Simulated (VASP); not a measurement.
VASP ran on this input.

File POSCAR:
```
YN
1.0
  0.0000000000   2.4524426897   2.4892293300
  2.4524426897   0.0000000000   2.4892293300
  2.4524426897   2.4524426897   0.0000000000
Y N
1 1
Cartesian
  0.0000000000   0.0000000000   0.0000000000
  2.4524426897   2.4524426897   2.4892293300
```

KPOINTS:
```
Automatic mesh
0
Gamma
8 8 8
0 0 0
```

### INCAR
```
! general
SYSTEM   =  YN
PREC     =  Accurate
ENCUT    =  600
LREAL    =  .False.
LASPH    =  .True.

! electronic loop
EDIFF    =  1E-7
NELM     =  100
ALGO     =  Normal
LMAXMIX  =  4

! smearing
ISMEAR   =  0
SIGMA    =  0.05

! functional
GGA      =  PE

! ions
IBRION   =  2
NSW      =  30
ISIF     =  2
EDIFFG   =  -0.01

! output
LWAVE    =  .False.
LCHARG   =  .False.
```

POTCAR, in this order: Y_sv N (PBE.64 set). Program: vasp_std.

Q: Write an equivalent input for the unnamed code.

A: One equivalent input (not run):
Unnamed-code input:
```yaml
crystal:
  lattice:
    - [0.0000000, 2.4524427, 2.4892293]
    - [2.4524427, 0.0000000, 2.4892293]
    - [2.4524427, 2.4524427, 0.0000000]
  atoms:
    - { symbol: Y, position: [0.0000000, 0.0000000, 0.0000000] }
    - { symbol: N, position: [0.5000000, 0.5000000, 0.5000000] }
kpoints:
  mp_grid: { grid: [8, 8, 8] }
hamiltonian:
  xc: pbe
  pseudopotentials: { kind: paw }
scf:
  occupations: { method: gaussian, width: 0.05 }
  max_iter: 100
relax:
  max_steps: 30
  f_tol: 0.01
output: { forces: true, stress: true, eigenvalues: true }
```
Limits of the translation: each code has its own PAW files, so the cut-off isn't converted (ENCUT is set for VASP's; basis.ecutwfc is left out, and the unnamed code then takes the one that its files recommend); the unnamed code stops its SCF on the density residual and VASP on the energy change (EDIFF).

The compound is YN in the rock salt structure. This cell was strained or had an atom moved on purpose.
